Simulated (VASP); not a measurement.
**From an unnamed-code input to VASP: CaTiO₃ (strained cubic perovskite)**

Unnamed-code input

```yaml
crystal:
  lattice:
    - [3.8520182937, 0.0, 0.0]
    - [0.0, 3.8520182937, 0.0]
    - [0.0, 0.0, 3.9290586596]
  atoms:
    - { symbol: Ca, position: [0.0, 0.0, 0.0] }
    - { symbol: Ti, position: [0.5, 0.5, 0.5] }
    - { symbol: O, position: [0.5, 0.5, 0.0] }
    - { symbol: O, position: [0.5, 0.0, 0.5] }
    - { symbol: O, position: [0.0, 0.5, 0.5] }
kpoints:
  mp_grid: { grid: [6, 6, 6] }
  band_path:
    path: [[0.0, 0.0, 0.0], [0.0, 0.5, 0.0], [0.5, 0.5, 0.0], [0.5, 0.5, 0.5]]
    npoints: 1
hamiltonian:
  xc: r2scan
scf:
  occupations: { method: fixed }
  n_extra_bands: 5
output:
  forces: true
  stress: true
  eigenvalues: true
```

Q: Write VASP inputs for this cell and level of theory.

A: 

INCAR

```
EDIFF = 1E-7
LELF = .TRUE.
LREAL = .FALSE.
IBRION = -1
PREC = Accurate
METAGGA = R2SCAN
SIGMA = 0.01
ISIF = 2
LWAVE = .FALSE.
NELM = 120
ENCUT = 520
NBANDS = 28
LASPH = .TRUE.
ALGO = Normal
ISMEAR = 0
NSW = 0
LCHARG = .TRUE.
```

KPOINTS

```
KPOINTS created by Atomic Simulation Environment
0
Gamma
6 6 6
0 0 0
```

KPOINTS_OPT

```
special points
4
Reciprocal
0.0000000000 0.0000000000 0.0000000000 1
0.0000000000 0.5000000000 0.0000000000 1
0.5000000000 0.5000000000 0.0000000000 1
0.5000000000 0.5000000000 0.5000000000 1
```

POSCAR

```
Ca Ti O
 1.0000000000000000
     3.8520182937000000    0.0000000000000000    0.0000000000000000
     0.0000000000000000    3.8520182937000000    0.0000000000000000
     0.0000000000000000    0.0000000000000000    3.9290586595999999
 Ca  Ti  O
   1   1   3
Cartesian
  0.0000000000000000  0.0000000000000000  0.0000000000000000
  1.9260091468500000  1.9260091468500000  1.9645293298000004
  1.9260091468500000  1.9260091468500000  0.0000000000000000
  1.9260091468500000  0.0000000000000000  1.9645293298000004
  0.0000000000000000  1.9260091468500000  1.9645293298000004
```

VASP ran with the recommended PBE PAW datasets (40 valence electrons in the cell). Other inputs would serve too.

```csv
,unnamed code,VASP
gap between bands v and c,2.24 eV,2.26 eV
least direct gap,2.75 eV,2.78 eV
pressure,-3.6 GPa,-2.7 GPa
```

Each program uses its own PAW datasets. VASP's cell holds 40 valence electrons and the unnamed code's 40. The unnamed code's stress includes a Pulay correction; VASP's doesn't.

Time and hardware: the r2SCAN single point behind this (5 atoms in its input) took 3.7 min of wall time on one MPI rank of Intel Xeon Platinum 8488C. Command: `mpirun -np 1 vasp_std`. The host was shared with other jobs.
